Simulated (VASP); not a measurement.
A VASP calculation is set up with these files.

### INCAR
```
SYSTEM = Te2Pd
PREC = Accurate
ENCUT = 400
EDIFF = 1E-6
NELM = 100
ALGO = Normal
LREAL = .FALSE.
LASPH = .TRUE.
ISMEAR = 1
SIGMA = 0.1
LMAXMIX = 4
LWAVE = .FALSE.
LCHARG = .FALSE.
ISIF = 2
METAGGA = R2SCAN
LEPSILON = .TRUE.
```

KPOINTS:
```
Automatic mesh
0
Gamma
7 7 5
0 0 0
```

File POSCAR:
```
Te2Pd
1
    4.0700900000     0.0000000000     0.0000000000
   -2.0350450000     3.5248010000     0.0000000000
    0.0000000000     0.0000000000     5.2330800000
Te Pd
2 1
Direct
  0.3333330000   0.6666670000   0.2610900000
  0.6666670000   0.3333330000   0.7389100000
  0.0000000000   0.0000000000   0.0000000000
```

POTCAR, in this order: Te Pd (PBE.64 set). Program: vasp_std.

Q: Does this input run properly? What does VASP do?

A: There is a fault: LEPSILON was set with a meta-GGA. VASP stops with an error: You have switched on METAGGA and linear-response routines. This combination is currently not supported. If you have selected LEPSILON=.TRUE., you can try using LCALCEPS=.TRUE. instead. In all other cases, VASP will stop. SOOO sorry... ----> I REFUSE TO CONTINUE WITH THIS SICK JOB ... BYE!!! <----

File standard output:
```
 POSCAR found type information on POSCAR TePd
 POSCAR found :  2 types and       3 ions
 Reading from existing POTCAR
 Reading from existing POTCAR

 -----------------------------------------------------------------------------
|                                                                             |
|               ----> ADVICE to this user running VASP <----                  |
|                                                                             |
|     You enforced a specific xc type in the INCAR file but a different       |
|     type was found in the POTCAR file.                                      |
|     I HOPE YOU KNOW WHAT YOU ARE DOING!                                     |
|                                                                             |
 -----------------------------------------------------------------------------

 LDA part: xc-table for (None), standard interpolation
 POSCAR, INCAR and KPOINTS ok, starting setup
 WAVECAR not read
 entering main loop
       N       E                     dE             d eps       ncg     rms          rms(c)
DAV:   1     0.319264851863E+02    0.31926E+02   -0.81614E+03   960   0.103E+03
DAV:   2    -0.762323401108E+02   -0.10816E+03   -0.10597E+03  1226   0.211E+02
DAV:   3    -0.798606186005E+02   -0.36283E+01   -0.36071E+01  1114   0.428E+01
DAV:   4    -0.799059805326E+02   -0.45362E-01   -0.45356E-01  1337   0.497E+00
DAV:   5    -0.799065259919E+02   -0.54546E-03   -0.54545E-03  1184   0.456E-01    0.109E+01
DAV:   6    -0.750070414899E+02    0.48995E+01   -0.49851E+00   995   0.248E+01    0.767E+00
DAV:   7    -0.748046969275E+02    0.20234E+00   -0.83621E-01   988   0.122E+01    0.393E+00
DAV:   8    -0.748338491544E+02   -0.29152E-01   -0.12803E-01  1072   0.250E+00    0.127E+00
DAV:   9    -0.748174470307E+02    0.16402E-01   -0.79395E-02   981   0.342E+00    0.259E-01
DAV:  10    -0.748184258883E+02   -0.97886E-03   -0.50150E-03  1023   0.627E-01    0.142E-01
DAV:  11    -0.748185884301E+02   -0.16254E-03   -0.70598E-04  1156   0.320E-01    0.101E-01
DAV:  12    -0.748184859901E+02    0.10244E-03   -0.42762E-04  1065   0.263E-01    0.103E-02
DAV:  13    -0.748184906111E+02   -0.46210E-05   -0.26499E-05  1072   0.404E-02    0.114E-02
DAV:  14    -0.748184906243E+02   -0.13222E-07   -0.55266E-07   606   0.591E-03
   1 F= -.74818491E+02 E0= -.74818610E+02  d E =0.359261E-03

 -----------------------------------------------------------------------------
|                                                                             |
|     EEEEEEE  RRRRRR   RRRRRR   OOOOOOO  RRRRRR      ###     ###     ###     |
|     E        R     R  R     R  O     O  R     R     ###     ###     ###     |
|     E        R     R  R     R  O     O  R     R     ###     ###     ###     |
|     EEEEE    RRRRRR   RRRRRR   O     O  RRRRRR       #       #       #      |
|     E        R   R    R   R    O     O  R   R                               |
|     E        R    R   R    R   O     O  R    R      ###     ###     ###     |
|     EEEEEEE  R     R  R     R  OOOOOOO  R     R     ###     ###     ###     |
|                                                                             |
|     You have switched on METAGGA and linear-response routines. This         |
|     combination is currently not supported. If you have selected            |
|     LEPSILON=.TRUE., you can try using LCALCEPS=.TRUE. instead. In all      |
|     other cases, VASP will stop. SOOO sorry...                              |
|                                                                             |
|       ---->  I REFUSE TO CONTINUE WITH THIS SICK JOB ... BYE!!! <----       |
|                                                                             |
 -----------------------------------------------------------------------------
```

To mend it, use a GGA with LEPSILON, or finite fields (LCALCEPS) with the meta-GGA. The plain static run on this cell (PBE GGA, plane waves, VASP's PBE PAW potentials (set 64)) converges, and its OSZICAR ends with
```
   1 F= -.12498976E+02 E0= -.12499025E+02  d E =0.148224E-03
```

The structure comes from a computed database's Te2Pd entry (P-3m1); how it stands against other phases isn't given here. The cell was not relaxed at this level.
